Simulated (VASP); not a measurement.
Method: PBE GGA, VASP's PBE PAW potentials (set 64) (plane waves; VASP).

VASP input:

INCAR:
```
SYSTEM = HgSe
PREC = Normal
ENCUT = 400
EDIFF = 1E-5
NELM = 100
ALGO = Fast
LREAL = .FALSE.
LASPH = .TRUE.
ISMEAR = 0
SIGMA = 0.05
GGA = PE
LMAXMIX = 6
LWAVE = .FALSE.
LCHARG = .FALSE.
NELMIN = 4
IBRION = 2
ISIF = 2
NSW = 20
EDIFFG = -0.03
```

**POSCAR**
```
HgSe
1
   -0.0000000000     3.1352233809     3.1352233809
    3.1352233809    -0.0000000000     3.1352233809
    3.1352233809     3.1352233809    -0.0000000000
Hg Se
1 1
Direct
  0.0000000000   0.0000000000   0.0000000000
  0.7500000000   0.7500000000   0.7500000000
```

### KPOINTS
```
Automatic
0
G
  8 8 8
```

POTCAR, in this order: Hg Se (PBE.64 set). Program: vasp_std.

What VASP printed:

### OUTCAR
```
 ion  position               nearest neighbor table
   1  0.000  0.000  0.000-   2 2.72   2 2.72   2 2.72   2 2.72
   2  0.750  0.750  0.750-   1 2.72   1 2.72   1 2.72   1 2.72
  LATTYP: Found a face centered cubic cell.
 ALAT       =     6.2704467618
 Subroutine PRICEL returns:
 Original cell was already a primitive cell.
 Subroutine GETGRP returns: Found 24 space group operations
The static configuration has the point symmetry T_d .
The dynamic configuration has the point symmetry T_d .
 Subroutine INISYM returns: Found 24 space group operations
 Subroutine IBZKPT returns following result:
 Found     29 irreducible k-points:

 Following reciprocal coordinates:
            Coordinates               Weight
  0.000000  0.000000  0.000000      1.000000
  0.125000  0.000000  0.000000      8.000000
  0.250000  0.000000  0.000000      8.000000
  0.375000  0.000000  0.000000      8.000000
  0.500000  0.000000  0.000000      4.000000
  0.125000  0.125000  0.000000      6.000000
  0.250000  0.125000  0.000000     24.000000
  0.375000  0.125000  0.000000     24.000000
  0.500000  0.125000  0.000000     24.000000
 -0.375000  0.125000  0.000000     24.000000
 -0.250000  0.125000  0.000000     24.000000
 -0.125000  0.125000  0.000000     12.000000
  0.250000  0.250000  0.000000      6.000000
  0.375000  0.250000  0.000000     24.000000
  0.500000  0.250000  0.000000     24.000000
 -0.375000  0.250000  0.000000     24.000000
 -0.250000  0.250000  0.000000     12.000000
  0.375000  0.375000  0.000000      6.000000
  0.500000  0.375000  0.000000     24.000000
 -0.375000  0.375000  0.000000     12.000000
  0.500000  0.500000  0.000000      3.000000
  0.375000  0.250000  0.125000     24.000000
  0.500000  0.250000  0.125000     48.000000
 -0.375000  0.250000  0.125000     24.000000
...
```

### OSZICAR
```
       N       E                     dE             d eps       ncg     rms          rms(c)
DAV:   1     0.967489522841E+02    0.96749E+02   -0.74810E+03   770   0.989E+02
DAV:   2    -0.394450646841E+00   -0.97143E+02   -0.92971E+02   864   0.255E+02
DAV:   3    -0.437275771947E+01   -0.39783E+01   -0.39641E+01   899   0.533E+01
DAV:   4    -0.439299654252E+01   -0.20239E-01   -0.20236E-01   829   0.385E+00
DAV:   5    -0.439311460804E+01   -0.11807E-03   -0.11806E-03   879   0.280E-01    0.676E+00
RMM:   6    -0.409885059353E+01    0.29426E+00   -0.60090E-01   754   0.579E+00    0.558E+00
RMM:   7    -0.408947336833E+01    0.93772E-02   -0.11335E-01   754   0.200E+00    0.216E+00
RMM:   8    -0.408791531061E+01    0.15581E-02   -0.48773E-03   754   0.677E-01    0.625E-01
RMM:   9    -0.408799695865E+01   -0.81648E-04   -0.10985E-03   754   0.314E-01    0.130E-01
RMM:  10    -0.408800636202E+01   -0.94034E-05   -0.18133E-04   754   0.132E-01    0.655E-02
RMM:  11    -0.408801464513E+01   -0.82831E-05   -0.43760E-05   682   0.745E-02
   1 F= -.40880146E+01 E0= -.40879392E+01  d E =-.408801E+01
```

**OUTCAR**
```
------------------------ aborting loop because EDIFF is reached ----------------------------------------
  FORCE on cell =-STRESS in cart. coord.  units (eV):
  Direction    XX          YY          ZZ          XY          YZ          ZX
  --------------------------------------------------------------------------------------
  Total       -0.0147841     -0.0147841     -0.0147841      0.0000000     -0.0000000     -0.0000000
  in kB       -0.3842993     -0.3842993     -0.3842993      0.0000000     -0.0000000     -0.0000000
  external PRESSURE =      -0.3842993 kB  Pullay stress =       0.0000000 kB
  volume of cell :       61.64
      direct lattice vectors                 reciprocal lattice vectors
     0.000000000  3.135223381  3.135223381    -0.159478270  0.159478270  0.159478270
     3.135223381  0.000000000  3.135223381     0.159478270 -0.159478270  0.159478270
     3.135223381  3.135223381  0.000000000     0.159478270  0.159478270 -0.159478270
  FREE ENERGIE OF THE ION-ELECTRON SYSTEM (eV)
  ---------------------------------------------------
  free  energy   TOTEN  =        -4.0880146451 eV

  energy  without entropy=       -4.0878638486  energy(sigma->0) =       -4.08793925

 reached required accuracy - stopping structural energy minimisation
```
(Selected blocks of OUTCAR.)

The compound is HgSe in the zinc blende structure. It was relaxed first, which changed the volume by +10 %.
